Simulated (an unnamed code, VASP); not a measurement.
# H9C7N2 (amorphous polyacrylonitrile at 400 K) in two plane-wave programs, part 2 of 2

Wanted: the spread between two codes on one cell, functional and k mesh. The cell is taken from a series of runs on this material, whose earlier steps may have relaxed, scaled, displaced or heated it; both programs get it as it stands.

VASP 6.6.1 and the unnamed code.

So far. Step 2 (VASP: single point, PBE with D3(BJ), pair 1): The run ends at a pressure of 0.13 GPa, with forces up to 0.40 eV/Å.

## (5) VASP: single point, PBE with D3(BJ), pair 2

Level of this step: PBE with D3(BJ); plane waves and PAW (C, N, H) (VASP).

A single point takes one fixed geometry, so differences don't come from the geometry; what else differs is listed under the comparison. The cell compared in this pair holds 1143.16 Å³, against 1132.49 Å³ for the pair before.

INCAR reads:

```
SYSTEM = H9C7N2
PREC = Accurate
ENCUT = 600
EDIFF = 1E-06
NELM = 120
ISMEAR = -1
SIGMA = 0.025
LREAL = Auto
ALGO = Normal
GGA = PE
IVDW = 12
NBANDS = 216
LORBIT = 11
LWAVE = .FALSE.
LCHARG = .FALSE.
ISIF = 2
LASPH = .TRUE.
GGA_COMPAT = .FALSE.
EFERMI = MIDGAP
NCORE = 2
```

POSCAR reads:

```
H9C7N2
1.0
   10.4560800000      0.0000000000      0.0000000000
    0.0000000000     10.4560800000      0.0000000000
    0.0000000000      0.0000000000     10.4560800000
C N H
42 12 54
Direct
    0.9172500000      0.0438200000      0.2116800000
    0.8665200000      0.1739800000      0.1737600000
    0.8510800000      0.2563300000      0.2924400000
    0.9785800000      0.3211200000      0.3168600000
    0.7483300000      0.3581400000      0.2666900000
    0.6489200000      0.3952000000      0.3635400000
    0.7056300000      0.4485600000      0.4712600000
    0.5741300000      0.2799700000      0.4125900000
    0.4446800000      0.2735800000      0.3585900000
    0.4599900000      0.2481400000      0.2306600000
    0.3641600000      0.1727700000      0.4245500000
    0.2963600000      0.2098300000      0.5466300000
    0.3719400000      0.2287900000      0.6593700000
    0.1910500000      0.1013600000      0.5820500000
    0.7027600000      0.4009800000      0.8790800000
    0.7066700000      0.2657000000      0.8839900000
    0.7767300000      0.2031800000      0.7730300000
    0.9035500000      0.2554600000      0.7508800000
    0.7810200000      0.0633900000      0.7865400000
    0.6497800000      0.9938200000      0.7794000000
    0.6016400000      0.9803200000      0.6523900000
    0.6666500000      0.8591200000      0.8191700000
    0.5644000000      0.8221600000      0.9227900000
    0.4350700000      0.8349900000      0.8682600000
    0.5797900000      0.8944400000      0.0478500000
    0.5306800000      0.8199400000      0.1574900000
    0.6134300000      0.7102700000      0.1929900000
    0.5222900000      0.8971200000      0.2670600000
    0.3467400000      0.5455000000      0.0721400000
    0.3604500000      0.4665400000      0.9526300000
[... 72 atom lines left out ...]
    0.2057900000      0.7370000000      0.4196700000
    0.1724600000      0.5875300000      0.4071300000
    0.9462800000      0.6178800000      0.4737500000
    0.8886100000      0.7474400000      0.2718900000
    0.0608600000      0.7274500000      0.2361600000
    0.9429100000      0.5892600000      0.2635600000
```

KPOINTS reads:

```
Automatic mesh
0
Gamma
1 1 1
0 0 0
```

PAW data sets: C, N and H (PBE family, release 64).

Command:

```bash
$ mpirun -np 8 vasp_gam
```

Numbers of over 12 decimals in the logs are rounded to 6 here.

The log of the run:

```text
[... set-up lines as in an earlier step ...]
 entering main loop
       N       E                     dE             d eps       ncg     rms          rms(c)
DAV:   1     0.208655989390E+04    0.20866E+04   -0.15705E+05   440   0.135E+03
DAV:   2    -0.472565476074E+03   -0.25591E+04   -0.24319E+04   544   0.296E+02
DAV:   3    -0.719928491287E+03   -0.24736E+03   -0.24488E+03   544   0.942E+01
DAV:   4    -0.726325329096E+03   -0.63968E+01   -0.63694E+01   544   0.172E+01
[...]
DAV:  17    -0.663507749717E+03    0.97578E-05   -0.66356E-05   560   0.287E-02    0.119E-02
DAV:  18    -0.663507750946E+03   -0.12288E-05   -0.34010E-05   528   0.139E-02    0.621E-03
DAV:  19    -0.663507750480E+03    0.46630E-06   -0.23855E-06   472   0.437E-03
   1 F= -.67009940E+03 E0= -.67009940E+03  d E =0.000000E+00
```

From OUTCAR (step 5):

```text
  FREE ENERGIE OF THE ION-ELECTRON SYSTEM (eV)
  ---------------------------------------------------
  free  energy   TOTEN  =      -670.0994042219 eV

  energy  without entropy=     -670.0994042219  energy(sigma->0) =     -670.09940422
```

The run ends at a pressure of 3.87 GPa, with forces up to 5.8 eV/Å.

## (6) the unnamed code: single point, PBE with D3(BJ), pair 2

The same cell, functional, mesh and smearing now go to the unnamed code, which takes its cutoff from its data sets.

The cell is taken from a series of runs on this material, whose earlier steps may have relaxed, scaled, displaced or heated it; both programs get it as it stands.

input.yaml reads:

```yaml
crystal:
  lattice:
    - [10.45608, 0.0, 0.0]
    - [0.0, 10.45608, 0.0]
    - [0.0, 0.0, 10.45608]
  atoms:
    - { symbol: C, position: [0.91725, 0.04382, 0.21168] }
    - { symbol: C, position: [0.86652, 0.17398, 0.17376] }
    - { symbol: C, position: [0.85108, 0.25633, 0.29244] }
    - { symbol: C, position: [0.97858, 0.32112, 0.31686] }
    - { symbol: "N", position: [0.06962, 0.38151, 0.33819] }
    - { symbol: C, position: [0.74833, 0.35814, 0.26669] }
    - { symbol: C, position: [0.64892, 0.3952, 0.36354] }
    - { symbol: C, position: [0.70563, 0.44856, 0.47126] }
    - { symbol: "N", position: [0.74963, 0.47595, 0.57318] }
    - { symbol: C, position: [0.57413, 0.27997, 0.41259] }
    - { symbol: C, position: [0.44468, 0.27358, 0.35859] }
    - { symbol: C, position: [0.45999, 0.24814, 0.23066] }
    - { symbol: "N", position: [0.47925, 0.21613, 0.1249] }
    - { symbol: C, position: [0.36416, 0.17277, 0.42455] }
    - { symbol: C, position: [0.29636, 0.20983, 0.54663] }
    - { symbol: C, position: [0.37194, 0.22879, 0.65937] }
    - { symbol: "N", position: [0.44176, 0.24846, 0.73917] }
    - { symbol: C, position: [0.19105, 0.10136, 0.58205] }
    - { symbol: H, position: [0.00796, 0.01809, 0.16095] }
    - { symbol: H, position: [0.94975, 0.03619, 0.31367] }
    - { symbol: H, position: [0.84212, 0.96253, 0.18884] }
    - { symbol: H, position: [0.92352, 0.23231, 0.10044] }
    - { symbol: H, position: [0.76766, 0.15213, 0.14825] }
    - { symbol: H, position: [0.81162, 0.18449, 0.36903] }
    - { symbol: H, position: [0.80329, 0.44803, 0.24649] }
    - { symbol: H, position: [0.70594, 0.32253, 0.1774] }
    - { symbol: H, position: [0.57557, 0.47162, 0.32833] }
    - { symbol: H, position: [0.62612, 0.19289, 0.38521] }
    - { symbol: H, position: [0.5721, 0.2783, 0.51658] }
    - { symbol: H, position: [0.38975, 0.36174, 0.37608] }
    - { symbol: H, position: [0.43041, 0.08938, 0.44243] }
    - { symbol: H, position: [0.28927, 0.13935, 0.35958] }
    - { symbol: H, position: [0.25099, 0.29577, 0.52592] }
    - { symbol: H, position: [0.15859, 0.13765, 0.67167] }
    - { symbol: H, position: [0.21529, 0.00418, 0.59145] }
    - { symbol: H, position: [0.11432, 0.10493, 0.51197] }
    - { symbol: C, position: [0.70276, 0.40098, 0.87908] }
    - { symbol: C, position: [0.70667, 0.2657, 0.88399] }
    - { symbol: C, position: [0.77673, 0.20318, 0.77303] }
    - { symbol: C, position: [0.90355, 0.25546, 0.75088] }
    - { symbol: "N", position: [0.99794, 0.30295, 0.71336] }
    - { symbol: C, position: [0.78102, 0.06339, 0.78654] }
    - { symbol: C, position: [0.64978, 0.99382, 0.7794] }
    - { symbol: C, position: [0.60164, 0.98032, 0.65239] }
    - { symbol: "N", position: [0.57878, 0.97258, 0.54149] }
    - { symbol: C, position: [0.66665, 0.85912, 0.81917] }
    - { symbol: C, position: [0.5644, 0.82216, 0.92279] }
    - { symbol: C, position: [0.43507, 0.83499, 0.86826] }
    - { symbol: "N", position: [0.33893, 0.85076, 0.82014] }
    - { symbol: C, position: [0.57979, 0.89444, 0.04785] }
    - { symbol: C, position: [0.53068, 0.81994, 0.15749] }
    - { symbol: C, position: [0.61343, 0.71027, 0.19299] }
    - { symbol: "N", position: [0.69649, 0.64725, 0.22383] }
    - { symbol: C, position: [0.52229, 0.89712, 0.26706] }
    - { symbol: H, position: [0.62639, 0.42837, 0.81008] }
    - { symbol: H, position: [0.78686, 0.45134, 0.84] }
    - { symbol: H, position: [0.67811, 0.44064, 0.97222] }
    - { symbol: H, position: [0.61069, 0.22773, 0.89454] }
    - { symbol: H, position: [0.77304, 0.23579, 0.96306] }
    - { symbol: H, position: [0.72488, 0.22587, 0.69034] }
    - { symbol: H, position: [0.83378, 0.03903, 0.87924] }
    - { symbol: H, position: [0.83249, 0.03314, 0.70988] }
    - { symbol: H, position: [0.57524, 0.04403, 0.82837] }
    - { symbol: H, position: [0.76238, 0.84506, 0.85642] }
    - { symbol: H, position: [0.65098, 0.7855, 0.74621] }
    - { symbol: H, position: [0.57191, 0.71793, 0.93633] }
    - { symbol: H, position: [0.5136, 0.97529, 0.03714] }
    - { symbol: H, position: [0.67815, 0.93261, 0.05949] }
    - { symbol: H, position: [0.44141, 0.79321, 0.1254] }
    - { symbol: H, position: [0.61944, 0.94699, 0.2797] }
    - { symbol: H, position: [0.44421, 0.96588, 0.25274] }
    - { symbol: H, position: [0.50182, 0.83308, 0.35312] }
    - { symbol: C, position: [0.34674, 0.5455, 0.07214] }
    - { symbol: C, position: [0.36045, 0.46654, 0.95263] }
    - { symbol: C, position: [0.2316, 0.40203, 0.92428] }
    - { symbol: C, position: [0.1997, 0.29164, 0.01021] }
    - { symbol: "N", position: [0.17867, 0.21113, 0.08435] }
    - { symbol: C, position: [0.11838, 0.49602, 0.90145] }
    - { symbol: C, position: [0.13709, 0.61776, 0.82088] }
    - { symbol: C, position: [0.0488, 0.71082, 0.88254] }
    - { symbol: "N", position: [0.97929, 0.787, 0.92516] }
    - { symbol: C, position: [0.08913, 0.598, 0.68469] }
    - { symbol: C, position: [0.17758, 0.66763, 0.59833] }
    - { symbol: C, position: [0.30087, 0.60732, 0.58883] }
    - { symbol: "N", position: [0.4024, 0.56585, 0.59157] }
    - { symbol: C, position: [0.14152, 0.66652, 0.46042] }
    - { symbol: C, position: [0.00613, 0.69311, 0.43299] }
    - { symbol: C, position: [0.97358, 0.81218, 0.49157] }
    - { symbol: "N", position: [0.93778, 0.91119, 0.52775] }
    - { symbol: C, position: [0.97415, 0.69327, 0.29113] }
    - { symbol: H, position: [0.44417, 0.57339, 0.09593] }
    - { symbol: H, position: [0.31134, 0.48837, 0.15355] }
    - { symbol: H, position: [0.27652, 0.62751, 0.06265] }
    - { symbol: H, position: [0.39685, 0.53121, 0.884] }
    - { symbol: H, position: [0.42834, 0.39442, 0.98409] }
    - { symbol: H, position: [0.24418, 0.36369, 0.82882] }
    - { symbol: H, position: [0.07936, 0.51556, 0.99342] }
    - { symbol: H, position: [0.02764, 0.44825, 0.87074] }
    - { symbol: H, position: [0.23286, 0.65288, 0.82275] }
    - { symbol: H, position: [0.09132, 0.50278, 0.66578] }
    - { symbol: H, position: [0.98508, 0.62132, 0.68117] }
    - { symbol: H, position: [0.19843, 0.76461, 0.62081] }
    - { symbol: H, position: [0.20579, 0.737, 0.41967] }
    - { symbol: H, position: [0.17246, 0.58753, 0.40713] }
    - { symbol: H, position: [0.94628, 0.61788, 0.47375] }
    - { symbol: H, position: [0.88861, 0.74744, 0.27189] }
    - { symbol: H, position: [0.06086, 0.72745, 0.23616] }
    - { symbol: H, position: [0.94291, 0.58926, 0.26356] }
kpoints:
  mp_grid: { grid: [1, 1, 1] }
hamiltonian:
  xc: pbe
  dispersion: d3bj
scf:
  occupations: { method: fermi_dirac, width: 0.025 }
output:
  forces: true
  stress: true
  populations: true
  dos:
    method: { smearing: { sigma: 0.08 } }
    de: 0.1
    projected: { site_lists: { C: [C], H: [H], "N": ["N"] } }
  eigenvalues: true
```

Command:

```bash
$ dft run input.yaml --threads 4 --pin off --max-ram 8192MiB --backend cpu --events-out ev --progress --plain --runs-dir out
```

The log of the run:

```text
[...]
Crystal: 108 atoms, lattice volume = 1143.159 Å³
Basis set: ecut = 420 eV, 22335 PW (Γ), exchange–correlation on 144×144×144 points (8 copies of the dense FFT grid, shifted against one another)
Bands: 249, of which v1, the nominal top of the filled ones, is band 141 counted from 1 (140 counted from 0)
Symmetry: 1 space group operations
[...]
k-points: 1
[...]
--- Löwdin populations: 108 sites ---
  site symbol       q [e]
     0      C      4.4325
     1      C      4.2362
     2      C      4.1017
     3      C      3.8001
     4      N      5.2130
     5      C      4.2479
     6      C      4.1193
     7      C      3.7878
[...]
104      H      0.7688
   105      H      0.7887
   106      H      0.8233
   107      H      0.8285
  spilling = 0.012499 (of n_electrons = 282.000000)
[key lines of the parts left out:]
SCF converged after 10 iterations
Free energy (F): -16004.245115 eV
Fermi energy:    1.160272 eV
P = ⅓ Tr σ = 3.7357 GPa (37.357 kbar)
```

Run time: 8.7 s. Hardware: 4 threads of Arm Neoverse V2, shared host; peak memory 1.1 GiB.

## (7) Comparison

The two programs side by side:

```csv
quantity,unnamed code,VASP,difference
pressure (GPa),3.74,3.87,-0.14
gap on the k mesh (eV),5.788,5.788,0.000
```

Forces on 7 of the 108 atoms, those with the largest forces and the largest differences (eV/Å; atoms numbered as in POSCAR):

```csv
atom,"unnamed code x, y, z","VASP x, y, z"
C7,"2.438, 1.741, 5.242","2.350, 1.687, 5.042"
C10,"-0.048, -1.038, -4.371","-0.101, -0.952, -4.072"
C13,"-1.456, -0.459, -3.310","-1.852, -0.570, -3.766"
C21,"-0.123, 0.919, -4.103","-0.068, 0.936, -3.845"
C27,"-2.076, 2.289, -1.710","-2.497, 2.617, -1.867"
C28,"0.334, 1.762, 4.270","0.332, 1.782, 4.300"
N46,"2.571, 0.590, 3.417","2.965, 0.700, 3.868"
```

The forces differ by 115 meV/Å r.m.s., which is 9.2 % of the r.m.s. force of 1.245 eV/Å (both taken over all components). A gap on the mesh is an upper bound, since the band edges may lie between its points.

## (8) What came out

```yaml
r_m_s_force_difference_single_point_pbe_with_d3_bj_pair_1: 106 meV/Å
r_m_s_force_difference_single_point_pbe_with_d3_bj_pair_2: 9.2 % of the r.m.s. force
```

The r.m.s. force difference is 106 meV/Å (single point, PBE with D3(BJ), pair 1), beyond the 12 meV/Å picked in this series as the mark of a large difference. What causes the difference of the single point, PBE with D3(BJ), pair 1 pair stays open here. What causes the difference of the single point, PBE with D3(BJ), pair 2 pair stays open here. How closely two codes agree says nothing of how well the functional describes the real material.

[Lines on the potential files, build, host, timing and source positions are cut from VASP's logs without a mark.]

[Logs are printed without paths, hosts, clocks, repeated set-up lines and the standing remarks that a program may print on its own settings, such as how far it seeks lower states.]

[Hosts, paths, dates, database ids (printed as entryN), source tags and the programs' standing remarks are cut or masked in the printed files.]

[VASP runs that did not converge can be left out without a line of their own.]
